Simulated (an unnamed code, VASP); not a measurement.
## Cross-check of TiO2 between VASP and the unnamed code

One calculation is typed for both programs; each brings its own data sets. How far apart do they land? The cell is taken from a series of runs on this material, whose earlier steps may have relaxed, scaled, displaced or heated it; both programs get it as it stands.

Main program and level: unnamed code; plane waves, with VASP 6.6.1 beside it; PBE.

**1. Starting point**

The cell holds 3 atoms: 1 Ti and 2 O. Its edges and angles: a = 2.900 Å, b = 2.900 Å, c = 28.308 Å, α = 90.0°, β = 90.0°, γ = 120.0°. Vacuum lies along c.

**2. The unnamed code: zone-centre phonons, PBE, pair 1**

The unnamed code runs on its PAW soft_1 files.

Second derivatives magnify differences that forces hide, and they need a tight electronic threshold.

input.yaml reads:

```yaml
crystal:
  lattice:
    - [2.8995945746, 0.0, 0.0]
    - [-1.4497972873, 2.5111225623, 0.0]
    - [0.0, 0.0, 28.308]
  atoms:
    - { symbol: Ti, position: [0.0, 0.0, 0.3532570298] }
    - { symbol: O, position: [0.3333333333, 0.6666666667, 0.3886704776] }
    - { symbol: O, position: [0.6666666667, 0.3333333333, 0.317843582] }
  periodic: [true, true, false]
kpoints:
  mp_grid: { grid: [9, 9, 1] }
hamiltonian:
  xc: pbe
  pseudopotentials: { kind: paw, paw: { folder: soft_1 } }
scf:
  occupations: { method: fixed }
output:
  eigenvalues: true
phonons:
  method: dfpt
```

Command:

```bash
> dft run input.yaml --threads 4 --pin off --max-ram 16384MiB --backend cpu --events-out ev --progress --plain --runs-dir out
```

Numbers of over 12 decimals in the logs are rounded to 6 here.

Output:

```text
Warning: crystal.symmetry: narrowed to the stabiliser of the run's FFT grids — unitary ops 12 → 6. A phonons.method: dfpt run fills in the rows of the dynamical matrix that it does not solve by its symmetry operations, which is exact only for operations that map its FFT grids onto themselves: filled in by any other, the frequencies could depend on the order in which like atoms are typed, or, by more than the grids' own error, on where the crystal sits among the grids' points. Excluded: 6 operations. The run can therefore solve more perturbations, solve them on more k-points, or both, and cost more. [rest of the remark cut]
Engine: dft, aarch64-unknown-linux-gnu
Pseudopotentials: kind: paw
Pseudopotential: Ti, paw, valence charge 12, recommended cutoff 420 eV (normal), soft_1/Ti.paw
Pseudopotential: O, paw, valence charge 6, recommended cutoff 420 eV (normal), soft_1/O.paw
Functional definition: PBE
  parameter kappa = 0.804
  parameter beta = 0.066725
  exchange = pbe_x(kappa = kappa, mu = beta*pi^2/3)
  correlation = pbe_c(beta = beta)
Crystal: 3 atoms, lattice volume = 206.117 Å³
Basis set: ecut = 420 eV, 4019 PW (Γ), exchange–correlation on 40×40×384 points (8 copies of the dense FFT grid, shifted against one another)
Bands: 16, of which v1, the nominal top of the filled ones, is band 12 counted from 1 (11 counted from 0)
Symmetry: 12 space group operations
k-points: 25 of 81 (irreducible under 2 space group operations, time reversal used)
Non-local potential: Ti, projectors of the file, l = 0: 3, l = 1: 2, l = 2: 3, l = 3: 1
Non-local potential: O, projectors of the file, l = 0: 2, l = 1: 2, l = 2: 1
PAW form: soft (Blöchl's): semilocal exchange-correlation on the pseudo side does not see the compensation charge
PAW one-centre angular grid: Ti, 590 points (default); XC on 64 Gauss nodes
PAW one-centre angular grid: O, 110 points (default); XC on 64 Gauss nodes
Initial density: superposition of atomic densities (neutral atoms: chi_scale 0, normalization atom)
Initial wavefunctions: pseudopotential atomic-orbital guess
Functional: x = pbe(κ = 0.804, μ = 0.219515), c = pbe(β = 0.066725)
SCF iter   1: F=—  HF=-3642.452638 eV  |F-HF|=—  |Δ(HF+E_count)|=         —  Δρ=9.07e-2  dr2=1.74e1  ethr=3.10e-3  ⟨swp⟩=6.6  Hψ=2456  notcnv=0  defer=43
preconditioner: auto → none  [insulator: Δε(μ)=6.284 eV  Ē_g=13.407 eV  n_scr=16 (ndim 8)  ℏωp=10.3 eV  f_vac=0.798  ε∞_Penn≈1.6]
SCF iter   2: F=—  HF=-3645.124549 eV  |F-HF|=—  |Δ(HF+E_count)|=    2.67e0  Δρ=1.88e-1  dr2=8.33e1  ethr=3.10e-3  ⟨swp⟩=5.9  Hψ=1718  notcnv=0  defer=46  recentre
SCF iter   3: F=—  HF=-3639.359536 eV  |F-HF|=—  |Δ(HF+E_count)|=    5.77e0  Δρ=4.64e-2  dr2=5.21e0  ethr=3.10e-3  ⟨swp⟩=5.1  Hψ=1524  notcnv=0  defer=43
SCF iter   4: F=—  HF=-3638.331853 eV  |F-HF|=—  |Δ(HF+E_count)|=    1.03e0  Δρ=1.51e-2  dr2=5.01e-1  ethr=3.10e-3  ⟨swp⟩=3.7  Hψ=1196  notcnv=0  defer=41
SCF iter   5: F=—  HF=-3638.297315 eV  |F-HF|=—  |Δ(HF+E_count)|=   3.45e-2  Δρ=1.15e-2  dr2=3.42e-1  ethr=2.09e-3  ⟨swp⟩=3.4  Hψ=891  notcnv=0  defer=35
SCF iter   6: F=—  HF=-3638.260704 eV  |F-HF|=—  |Δ(HF+E_count)|=   3.66e-2  Δρ=7.80e-3  dr2=1.62e-1  ethr=1.42e-3  ⟨swp⟩=2.9  Hψ=814  notcnv=0  defer=41
SCF iter   7: F=—  HF=-3638.238135 eV  |F-HF|=—  |Δ(HF+E_count)|=   2.26e-2  Δρ=4.05e-3  dr2=4.31e-2  ethr=6.74e-4  ⟨swp⟩=2.6  Hψ=622  notcnv=0  defer=41
SCF iter   8: F=—  HF=-3638.232436 eV  |F-HF|=—  |Δ(HF+E_count)|=   5.70e-3  Δρ=3.45e-4  dr2=1.00e-4  ethr=1.79e-4  ⟨swp⟩=2.7  Hψ=795  notcnv=0  defer=46
SCF iter   9: F=—  HF=-3638.232682 eV  |F-HF|=—  |Δ(HF+E_count)|=   2.47e-4  Δρ=6.89e-4  dr2=1.37e-3  ethr=4.17e-7  ⟨swp⟩=3.8  Hψ=1081  notcnv=0  defer=49
SCF iter  10: F=—  HF=-3638.232462 eV  |F-HF|=—  |Δ(HF+E_count)|=   2.20e-4  Δρ=2.87e-4  dr2=1.30e-4  ethr=4.17e-7  ⟨swp⟩=3.2  Hψ=866  notcnv=0  defer=49
SCF iter  11: F=—  HF=-3638.232428 eV  |F-HF|=—  |Δ(HF+E_count)|=   3.46e-5  Δρ=4.70e-5  dr2=4.13e-6  ethr=4.17e-7  ⟨swp⟩=2.8  Hψ=805  notcnv=0  defer=48
SCF iter  12: F=—  HF=-3638.232422 eV  |F-HF|=—  |Δ(HF+E_count)|=   6.09e-6  Δρ=5.29e-6  dr2=8.35e-8  ethr=1.72e-8  ⟨swp⟩=2.6  Hψ=726  notcnv=0  defer=46
SCF iter  13: F=—  HF=-3638.232499 eV  |F-HF|=—  |Δ(HF+E_count)|=   7.75e-5  Δρ=1.75e-6  dr2=6.69e-9  ethr=3.48e-10  ⟨swp⟩=3.8  Hψ=963  notcnv=0  defer=45
SCF iter  14: F=—  HF=-3638.232499 eV  |F-HF|=—  |Δ(HF+E_count)|=   1.50e-9  Δρ=4.23e-7  dr2=3.11e-10  ethr=2.79e-11  ⟨swp⟩=2.8  Hψ=627  notcnv=0  defer=45
SCF iter  15: F=-3638.232499 eV  HF=-3638.232499 eV  |F-HF|=0.00e0  |Δ(HF+E_count)|=  3.91e-11  Δρ=5.00e-8  dr2=2.71e-12  ethr=1.00e-12  ⟨swp⟩=16.4  Hψ=3846  notcnv=0
SCF 1 converged in 15 iterations: F = -3638.232499 eV  dr2 = 2.71e-12
  greatest PAW one-centre occupation: 0.999 electrons in one spin orbital (limit 2), on the Ti atom at site 0 (counted from 0), in its partial waves of l = 0
DFPT response loops at Γ: preconditioner auto → none (the input reference at scf.mixing.eps_inf says where Resta's filter doesn't serve); β = 0.50; Broyden in place of MSR1
SCF converged after 15 iterations
Free energy (F): -3638.232499 eV
Harris-Foulkes:  -3638.232499 eV  (|F-HF|=0.00e0)
Internal energy: -3638.232499 eV  (E = F + TS)
E sigma→0 (E₀):  -3638.232499 eV
Fermi energy:    -8.561883 eV
--- Per-component energies (eV) ---
  E_band       = -601.652872
  E_kinetic    = 618.069185
  E_local      = -45232.266795  (includes V_loc(G=0)·N_el)
  E_nonlocal   = 162.129695
  E_hartree    = 22218.691565
  E_xc         = -260.815103
  E_vxc        = -330.114596  (∫ρ·V_xc dr)
  E_paw        = -1365.293489  (= ΣΔE_a)
  E_vpaw       = -256.855040  (= ΣTr[D̂ρ^β])
  E_aug_tail   = 0.001512  (compensation charges beyond the density's cutoff)
  E_ewald      = 20221.250931
  E_smearing   = -0.000000  (= −TS)
  E_closure    = -0.000000  (closes the sum)
  Σ components = -3638.232499   (vs F -3638.232499, Δ=0.00e0)
--- Band table (eV; the first three rows and the last of 25) ---
  k-point 0: bands = [... 8 lower, -11.9988, -9.2036, -8.5688, -8.5688, -5.5640, -5.5640, -3.8798, -1.3492]
  k-point 1: bands = [... 8 lower, -11.8720, -9.2378, -8.8930, -8.8428, -5.4320, -5.2611, -3.9139, -1.7349]
  k-point 2: bands = [... 8 lower, -11.5785, -10.4400, -9.3111, -8.5619, -5.3048, -4.7314, -4.0053, -2.1692]
  k-point 24: bands = [... 8 lower, -10.9583, -10.3641, -10.3308, -8.8806, -4.9234, -4.5040, -4.2124, -1.8519]
--- Phonons (Γ-DFPT): 6 representative perturbations + reference, on 25 of 81 k-points (Σ response iterations 31) ---
  ASR residual: 3.443e-5 → 0.000e0 eV/Å²; symmetrization residual: 5.446e-6 eV/Å²
  The last average, over the group as it would stand without the narrowing to the FFT grids, took up to 9.228e-7 eV/Å² of the zone centre's force constants
  ASR residual per site (eV/Å²): 3.38e-5 2.95e-5 3.44e-5
  Γ frequencies (cm⁻¹): 0.00 0.00 0.00 214.83 214.83 497.15 497.15 604.92 659.98
  non-analytic LO–TO correction: not included (Born effective charges unavailable; polar crystals: no LO–TO splitting at Γ)
```

Wall time 17 s (4 threads of Arm Neoverse V1, shared host); peak memory 0.7 GiB.

In the SCF lines HF is the Harris–Foulkes energy and dr2 the Hartree energy of the density residual, in eV; the loop may stop once dr2 is under the threshold and the program's other checks hold. Hψ counts applications of the Hamiltonian.

(Part 1 of 3 ends here.)

[Lines on the potential files, build, host, timing and source positions are cut from VASP's logs without a mark.]

[Logs are printed without paths, hosts, clocks, repeated set-up lines and the standing remarks that a program may print on its own settings, such as how far it seeks lower states.]

[Hosts, paths, dates, database ids (printed as entryN), source tags and the programs' standing remarks are cut or masked in the printed files.]

[VASP runs that did not converge can be left out without a line of their own.]
